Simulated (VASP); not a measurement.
Input of a VASP 6.6.1 run:

Contents of INCAR:

```
  ALGO = Normal
  EDIFF = 1E-6
  EDIFFG = -0.01
  ENCUT = 520
  GGA = PE
  IBRION = 2
  ISIF = 3
  ISMEAR = 0
  KPAR = 4
  LASPH = T
  LCHARG = F
  LREAL = F
  LWAVE = F
  NELM = 120
  NSW = 90
  PREC = Accurate
  SIGMA = 0.03
```

The input KPOINTS:

```
k-points
0
Gamma
  6 6 6
```

Contents of POSCAR:

```
HfTaN3
1.0
    2.6969261700      1.5570710500      4.8280000000
   -2.6969261700      1.5570710500      4.8280000000
    0.0000000000     -3.1141421000      4.8280000000
Hf Ta N
2 2 6
Direct
    0.7144435200      0.7144435200      0.7144435200
    0.2144435200      0.2144435200      0.2144435200
    0.4983430000      0.4983430000      0.4983430000
    0.9983430000      0.9983430000      0.9983430000
    0.7920429700      0.3971597600      0.1283200500
    0.1283200500      0.7920429700      0.3971597600
    0.3971597600      0.1283200500      0.7920429700
    0.8971597600      0.2920429700      0.6283200500
    0.6283200500      0.8971597600      0.2920429700
    0.2920429700      0.6283200500      0.8971597600
```

Potentials or basis: VASP PAW PBE potentials, release 64 (Hf_pv, Ta_pv, N).

The run is started by

```bash
$ cat potpaw_PBE.64/Hf_pv/POTCAR potpaw_PBE.64/Ta_pv/POTCAR potpaw_PBE.64/N/POTCAR > POTCAR
$ mpirun -np 4 vasp_std > vasp.out
```

Task: Estimate the relaxed cell.

Result: a = 5.749 Å, b = 5.749 Å, c = 5.749 Å, α = 55.95°, β = 55.95°, γ = 55.95°.

Task: Estimate the relaxed volume.

Result: 12.18 Å³/atom.

The path:
| step | energy change (eV) | largest force (eV/Å) | pressure (GPa) | volume (Å³) |
| --- | --- | --- | --- | --- |
| 1 | 0.0000 | 0.0496 | 0.22 | 121.65 |
| 2 | -0.0001 | 0.0267 | -0.42 | 121.94 |
| 3 | -0.0002 | 0.0311 | -0.14 | 121.81 |
| 4 | -0.0004 | 0.0089 | 0.00 | 121.76 |

Run time: the PBE cell relaxation behind this (10 atoms in its input) took 83 s (wall time) on 4 MPI ranks of Intel Xeon 6975P-C (Granite Rapids). The host was shared with other jobs, which can slow a run.
